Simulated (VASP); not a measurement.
# TiFeH2 (P1) in VASP: single point with r2SCAN

Aim: the single point of TiFeH2 with r2SCAN.

Everything below comes from runs of VASP 6.6.1. Logs are shortened: lines on timing, memory, paths and dates and some standing lists are left out, and cuts for length are marked.

### 1 The cell of the first run

The typed cell holds 8 atoms: a = 4.566 Å, b = 4.698 Å, c = 2.808 Å, α = 88.87°, β = 93.67°, γ = 94.76°.

### 2 Single point, r2SCAN

POSCAR reads:

```
TiFeH2
1.0
    4.5626960000      0.0844000000     -0.1480800000
   -0.4751310000      4.6733770000      0.0475960000
   -0.0891690000      0.0179190000      2.8063600000
H Ti Fe
4 2 2
Direct
    0.0242500000      0.0006980000      0.0118370000
    0.5056480000      0.9981840000      0.0131700000
    0.9857680000      0.4842020000      0.4841160000
    0.5158560000      0.5189250000      0.0355890000
    0.2632170000      0.2116680000      0.4620570000
    0.6733050000      0.7539050000      0.4911740000
    0.1914870000      0.7407950000      0.9537910000
    0.7888920000      0.2407300000      0.9965770000
```

INCAR.step1 reads:

```
PREC     = Accurate       # precision mode
ENCUT    = 660            # plane-wave cutoff, eV
ISMEAR   = -1             # smearing method
SIGMA    = 0.1            # smearing width, eV
LREAL    = False          # projectors in reciprocal space
LASPH    = True           # aspherical terms in the spheres
NELM     = 120            # most SCF steps
NBANDS   = 32             # bands
GGA      = PE             # functional
ALGO     = Normal         # electronic algorithm
EDIFF    = 1E-5           # SCF threshold, eV
LWAVE    = True           # write WAVECAR
LCHARG   = False          # write CHGCAR
GGA_COMPAT= False
```

INCAR.step2 reads:

```
PREC     = Accurate       # precision mode
ENCUT    = 660            # plane-wave cutoff, eV
EDIFF    = 1E-6           # SCF threshold, eV
ISMEAR   = -1             # smearing method
SIGMA    = 0.1            # smearing width, eV
LREAL    = False          # projectors in reciprocal space
LASPH    = True           # aspherical terms in the spheres
NELM     = 120            # most SCF steps
ALGO     = Normal         # electronic algorithm
ISIF     = 2              # what is computed and relaxed
LWAVE    = False          # write WAVECAR
LCHARG   = False          # write CHGCAR
METAGGA  = R2SCAN         # meta-GGA
LMIXTAU  = True         
NBANDS   = 32             # bands
ISTART   = 1            
GGA_COMPAT= False
```

KPOINTS reads:

```
regular mesh
0
Gamma
  4 4 6
```

Potentials or basis: VASP PAW PBE potentials, release 64 (H, Ti_sv, Fe).

Launch:

```
$ cat potpaw_PBE.64/H/POTCAR potpaw_PBE.64/Ti_sv/POTCAR potpaw_PBE.64/Fe/POTCAR > POTCAR
$ cp INCAR.step1 INCAR
$ mpirun -np 1 vasp_std > vasp.out
$ cp INCAR.step2 INCAR
$ mpirun -np 1 vasp_std > vasp.out
```

OUTCAR:

```text
PREC = Accurate
   ENCUT = 660
   EDIFF = 1E-6
   ISMEAR = -1
   LREAL = False
   LASPH = True
   NELM = 120
   ISIF = 2
   METAGGA = R2SCAN
   ISTART = 1

 ion  position               nearest neighbor table
   1  0.024  0.001  0.012-   7 1.51   8 1.62   5 1.86
   2  0.506  0.998  0.013-   8 1.65   7 1.80
   3  0.986  0.484  0.484-   5 1.88   8 1.93   7 1.95
   4  0.516  0.519  0.036-   6 1.78   7 1.88   8 1.89
   5  0.263  0.212  0.462-   1 1.86   3 1.88   8 2.47   7 2.59   7 2.64   8 2.73   8 2.74   8 2.80
                             7 2.87   7 2.92
   6  0.673  0.754  0.491-   4 1.78   7 2.58   7 2.62   7 2.63   8 2.68   8 2.71   8 2.84   7 2.89
                             8 2.91
   7  0.191  0.741  0.954-   1 1.51   2 1.80   4 1.88   3 1.95   6 2.58   5 2.59   6 2.62   6 2.63
                             5 2.64   8 2.87   5 2.87   6 2.89   5 2.92   8 3.11
   8  0.789  0.241  0.997-   1 1.62   2 1.65   4 1.89   3 1.93   5 2.47   6 2.68   6 2.71   5 2.73
                             5 2.74   5 2.80   6 2.84   7 2.87   6 2.91   7 3.11

  LATTYP: Found a triclinic cell.
 ALAT       =    10.4395240610
 B/A-ratio  =     0.5279138146
 C/A-ratio  =     1.1019104415
 COS(alpha) =     0.0028098365
 COS(beta)  =     0.4887856943
 COS(gamma) =     0.8690683100

  Lattice vectors:

 A1 = (  -8.7394300000,  -4.8242580000,   3.0549240000)
 A2 = (  -4.6518650000,  -0.0664810000,   2.9544400000)
 A3 = (  -3.4340960000,  -9.4669920000,  -5.5598320000)

Analysis of symmetry for initial positions (statically):
=====================================================================
 Subroutine PRICEL returns:
 Original cell was already a primitive cell.

 Routine SETGRP: Setting up the symmetry group for a
 triclinic supercell.

 Subroutine GETGRP returns: Found  1 space group operations
 (whereof  1 operations were pure point group operations)
 out of a pool of  2 trial point group operations.

The static configuration has the point symmetry C_1 .

Analysis of symmetry for dynamics (positions and initial velocities):
=====================================================================
 Subroutine PRICEL returns:
 Original cell was already a primitive cell.

 Routine SETGRP: Setting up the symmetry group for a
 triclinic supercell.

 Subroutine GETGRP returns: Found  1 space group operations
 (whereof  1 operations were pure point group operations)
 out of a pool of  2 trial point group operations.

The dynamic configuration has the point symmetry C_1 .

 Subroutine INISYM returns: Found  1 space group operations
 (whereof  1 operations are pure point group operations),
 and found     1 'primitive' translations

----------------------------------------------------------------------------------------

                                     Primitive cell

  volume of cell :      59.8884

  direct lattice vectors                    reciprocal lattice vectors
     4.562696000  0.084400000 -0.148080000     0.218979345  0.022193685  0.006816118
    -0.475131000  4.673377000  0.047596000    -0.003999275  0.213586616 -0.001490853
    -0.089169000  0.017919000  2.806360000     0.011622461 -0.002451370  0.356718414

  length of vectors
     4.565878430  4.697708743  2.807833444     0.220206659  0.213629257  0.356916122

  position of ions in fractional coordinates (direct lattice)
     0.024250000  0.000698000  0.011837000
     0.505648000  0.998184000  0.013170000
     0.985768000  0.484202000  0.484116000
     0.515856000  0.518925000  0.035589000
     0.263217000  0.211668000  0.462057000
     0.673305000  0.753905000  0.491174000
     0.191487000  0.740795000  0.953791000
     0.788892000  0.240730000  0.996577000

  ion indices of the primitive-cell ions
   primitive index   ion index
                 1           1
                 2           2
                 3           3
                 4           4
                 5           5
                 6           6
                 7           7
                 8           8

----------------------------------------------------------------------------------------

 KPOINTS: regular mesh

Automatic generation of k-mesh.
 Grid dimensions read from file:
 generate k-points for:    4    4    6

 Generating k-lattice:

  Cartesian coordinates                     Fractional coordinates (reciprocal lattice)
     0.054744836  0.005548421  0.001704029     0.250000000  0.000000000  0.000000000
    -0.000999819  0.053396654 -0.000372713     0.000000000  0.250000000  0.000000000
     0.001937077 -0.000408562  0.059453069     0.000000000 -0.000000000  0.166666667

  Length of vectors
     0.055051665  0.053407314  0.059486020

  Shift w.r.t. Gamma in fractional coordinates (k-lattice)
     0.000000000  0.000000000  0.000000000

 Subroutine IBZKPT returns following result:
 ===========================================

 Found     52 irreducible k-points:

 Following reciprocal coordinates:
            Coordinates               Weight
  0.000000  0.000000  0.000000      1.000000
  0.250000 -0.000000 -0.000000      2.000000
  0.500000 -0.000000 -0.000000      1.000000
 -0.000000  0.250000  0.000000      2.000000
  0.250000  0.250000 -0.000000      2.000000
  0.500000  0.250000 -0.000000      2.000000
[... 16 lines left out ...]
  0.000000 -0.250000  0.166667      2.000000
  0.250000 -0.250000  0.166667      2.000000
 [... further k-points ...]
   k-points           NKPTS =     52   k-points in BZ     NKDIM =     52   number of bands    NBANDS=     32
   number of dos      NEDOS =    301   number of ions     NIONS =      8
   total plane-waves  NPLWV =  38400
   dimension x,y,z NGX =    40 NGY =   40 NGZ =   24
   dimension x,y,z NGXF=    80 NGYF=   80 NGZF=   48
   ions per type =               4   2   2
   NGX,Y,Z   is equivalent  to a cutoff of  14.56, 14.16, 14.21 a.u.
   NGXF,Y,Z  is equivalent  to a cutoff of  29.13, 28.31, 28.42 a.u.
 SYSTEM =  unknown system
   PREC   = accura    normal or accurate (medium, high low for compatibility)
   ISTART =      1    job   : 0-new  1-cont  2-samecut
   ICHARG =      0    charge: 1-file 2-atom 10-const
   ISPIN  =      1    spin polarized calculation?
   LNONCOLLINEAR =      F non collinear calculations
   LSORBIT =      F    spin-orbit coupling
   LASPH  =      T    aspherical Exc in radial PAW
   ENCUT  =  660.0 eV  48.51 Ry    6.96 a.u.   9.56  9.84  5.88*2*pi/ulx,y,z
   NELM   =    120;   NELMIN=  2; NELMDL=  0     # of ELM steps
   EDIFF  = 0.1E-05   stopping-criterion for ELM
   LREAL  =      F    real-space projection
   EDIFFG = 0.1E-04   stopping-criterion for IOM
   NSW    =      0    number of steps for IOM
   IBRION =     -1    ionic relax: 0-MD 1-quasi-New 2-CG
   NFREE  =      0    steps in history (QN), initial steepest desc. (CG)
   ISIF   =      2    stress and relaxation
   ISYM   =      2    0-nonsym 1-usesym 2-fastsym
   POTIM  = 0.5000    time-step for ionic-motion
   TEBEG  =    0.0;   TEEND  =   0.0 temperature during run
   PSTRESS=    0.0 pullay stress
   NELECT =      44.0000    total number of electrons
   NUPDOWN=      -1.0000    fix difference up-down
   EMIN   =  10.00;   EMAX   =-10.00  energy-range for DOS
   EFERMI =   0.00;   METHOD = LEGACY
   ISMEAR =    -1;   SIGMA  =   0.10  broadening in eV -4-tet -1-fermi 0-gaus
   EFERMI_NEDOS =   21; number of points for ismear=-14 and -15
   IALGO  =     38    algorithm
   IMIX   =      4    mixing-type and parameters
     AMIX     =   0.40;   BMIX     =  1.00
     AMIX_MAG =   1.60;   BMIX_MAG =  1.00
  volume/ion in A,a.u.               =       7.49        50.52
  Fermi-wavevector in a.u.,A,eV,Ry     =   1.477219  2.791539 29.690293  2.182175
  Thomas-Fermi vector in A             =   2.591650
   LORBIT       =      0    0 simple, 1 ext, 2 COOP (PROOUT), +10 PAW based schemes
   METAGGA = R2SCAN    functional components
   LHFCALC =     F    Hartree Fock is set to
   AEXX    =    0.0000 exact exchange contribution
   IVDW    =     0    specifies the selected vdW correction
   LEPSILON=     F    determine dielectric tensor
   LRPA    =     F    only Hartree local field effects (RPA)
 non-spin polarized calculation
  energy-cutoff  :      660.00
  volume of cell :       59.89
 maximum number of plane-waves:      2328
 NGX is ok and might be reduce to    40
   NGX = 19   NGY = 19   NGZ = 11

 number of electron      44.0000004 magnetization

 Free energy of the ion-electron system (eV)
  ---------------------------------------------------
  ext. energy  EPLUGINS =         0.00000000
  ---------------------------------------------------
  free energy    TOTEN  =       -68.88735466 eV

  energy without entropy =      -68.74021416  energy(sigma->0) =      -68.81378441

 E-fermi :   8.1663     XC(G=0): -13.6489

 val. band max:        8.1529989884   @ k =   0.2500   0.2500   0.3333
 cond. band min:       8.1730342775   @ k =   0.2500   0.2500  -0.0000
 fundamental gap:      0.0200352892
 Fermi energy:         8.1663492543

 k-point     1 :       0.0000    0.0000    0.0000
  band No.  band energies     occupation
      1     -51.2275      2.00000
      2     -51.1479      2.00000
      3     -26.5558      2.00000
      4     -26.5397      2.00000
      5     -26.3648      2.00000
      6     -26.3420      2.00000
[... 24 lines left out ...]
     31      11.1811      0.00000
     32      13.2980      0.00000

 k-point     2 :       0.2500   -0.0000   -0.0000
  band No.  band energies     occupation
      1     -51.2260      2.00000
      2     -51.1488      2.00000
      3     -26.5500      2.00000
      4     -26.5254      2.00000
      5     -26.3816      2.00000
      6     -26.3562      2.00000
[... 24 lines left out ...]
     31      10.9801      0.00000
     32      12.8799      0.00000

 k-point     3 :       0.5000   -0.0000   -0.0000
  band No.  band energies     occupation
      1     -51.2244      2.00000
      2     -51.1498      2.00000
      3     -26.5457      2.00000
      4     -26.5020      2.00000
      5     -26.4076      2.00000
      6     -26.3687      2.00000
[... 24 lines left out ...]
     31      11.0285      0.00000
     32      12.3044      0.00000

 k-point     4 :      -0.0000    0.2500    0.0000
  band No.  band energies     occupation
      1     -51.2251      2.00000
      2     -51.1501      2.00000
      3     -26.5530      2.00000
      4     -26.5231      2.00000
      5     -26.3763      2.00000
      6     -26.3556      2.00000
[... 654 lines left out ...]
     31      11.3372      0.00000
     32      11.8119      0.00000

 k-point    23 :       0.0000   -0.2500    0.1667
  band No.  band energies     occupation
      1     -51.2085      2.00000
      2     -51.1334      2.00000
      3     -26.5341      2.00000
      4     -26.5060      2.00000
      5     -26.3723      2.00000
      6     -26.3566      2.00000
[... 24 lines left out ...]
     31      11.5478      0.00000
     32      13.3246      0.00000

 k-point    24 :       0.2500   -0.2500    0.1667
  band No.  band energies     occupation
      1     -51.2079      2.00000
      2     -51.1335      2.00000
      3     -26.5469      2.00000
      4     -26.5152      2.00000
      5     -26.3747      2.00000
      6     -26.3625      2.00000
[... 24 lines left out ...]
     31      11.2238      0.00000
     32      12.2210      0.00000

 [... further k-points ...]
[... 5 lines left out ...]
  --------------------------------------------------------------------------------------
  -------------------------------------------------------------------------------------
  Total        1.7878850      0.1926102      0.8497853     -0.7096996      0.7777603      2.5992916
  in kB       47.8307680      5.1528460     22.7340583    -18.9863864     20.8071945     69.5380944
  external PRESSURE =      25.2392241 kB  Pullay stress =       0.0000000 kB

 VOLUME and BASIS-vectors are now :
 -----------------------------------------------------------------------------
  energy-cutoff  :      660.00
  volume of cell :       59.89
      direct lattice vectors                 reciprocal lattice vectors
     4.562696000  0.084400000 -0.148080000     0.218979345  0.022193685  0.006816118
    -0.475131000  4.673377000  0.047596000    -0.003999275  0.213586616 -0.001490853
    -0.089169000  0.017919000  2.806360000     0.011622461 -0.002451370  0.356718414

 POSITION                                       TOTAL-FORCE (eV/Angst)
 -----------------------------------------------------------------------------------
      0.10926      0.00552      0.02966        -0.913782      0.559836     -0.255667
      1.83168      4.70780      0.00959        -0.287503      0.074451     -0.431824
      4.22453      2.35473      1.23568        -0.364456      0.217879      0.071804
      2.10396      2.46931      0.04819        -0.567958     -1.079674     -1.001601
      1.05921      1.01970      1.26780         0.697557      0.545275      0.672302
      2.67008      3.58891      1.31459         1.117039      0.314431      0.608398
      0.43667      3.49527      2.68358         0.242124     -2.516974      0.362701
      3.39623      1.20946      2.69139         0.076979      1.884777     -0.026113
 -----------------------------------------------------------------------------------
    total drift:                                0.000804     -0.001039      0.000088

  FREE ENERGIE OF THE ION-ELECTRON SYSTEM (eV)
  ---------------------------------------------------
  free  energy   TOTEN  =       -68.8873546555 eV

  energy  without entropy=      -68.7402141600  energy(sigma->0) =      -68.81378441
```

Run time: 15 min. Hardware: 1 thread of Intel Xeon 8259CL, shared host; peak memory 0.29 GiB.

Results:

* Free energy: -68.8874 eV
* Pressure: 2.5 GPa
* Largest force: 2.554 eV/Å
* Band gap on the k mesh: zero (bands 22 and 23 overlap by 0.89 eV)

Forces on the atoms (eV/Å):
```
H   -0.914  0.560 -0.256
H   -0.288  0.074 -0.432
H   -0.364  0.218  0.072
H   -0.568 -1.080 -1.002
Ti   0.698  0.545  0.672
Ti   1.117  0.314  0.608
Fe   0.242 -2.517  0.363
Fe   0.077  1.885 -0.026
```

Stress tensor (GPa, compression positive):
```
 4.78 -1.90  6.95
-1.90  0.52  2.08
 6.95  2.08  2.27
```

Levels at points of the mesh, in eV from the Fermi level:
| k point | band 20 | band 21 | band 22 | band 23 | band 24 | band 25 |
| --- | --- | --- | --- | --- | --- | --- |
| (0.00, 0.00, 0.00) | -0.93 | -0.62 | -0.50 | 0.28 | 0.38 | 1.08 |
| (0.50, 0.00, 0.00) | -0.83 | -0.64 | -0.32 | -0.18 | -0.10 | 0.60 |
| (0.00, 0.50, 0.00) | -0.80 | -0.62 | -0.38 | -0.05 | 0.09 | 0.37 |
| (0.50, 0.50, 0.00) | -0.90 | -0.75 | -0.64 | -0.51 | -0.42 | 0.35 |
| (0.00, 0.00, 0.50) | -1.00 | -0.68 | -0.48 | -0.42 | 0.17 | 0.70 |
| (0.50, 0.00, 0.50) | -0.89 | -0.40 | 0.37 | 0.76 | 0.95 | 1.01 |
| (0.00, 0.50, 0.50) | -1.12 | -0.57 | -0.19 | 0.65 | 0.78 | 0.91 |
| (0.50, 0.50, 0.50) | -0.63 | -0.30 | 0.35 | 0.92 | 0.96 | 1.33 |

Caveat: the k points lie up to 0.37 Å⁻¹ apart, too coarse for converged energies and pressures of a metal; the PAW data sets were made with another functional, which shifts forces and pressure a little; the run has no spin polarisation. Spin polarisation is off, so any magnetic state and its effect on volume and gap are missing.

The gap in the log of VASP goes by the Fermi energy; the results here count the filled bands.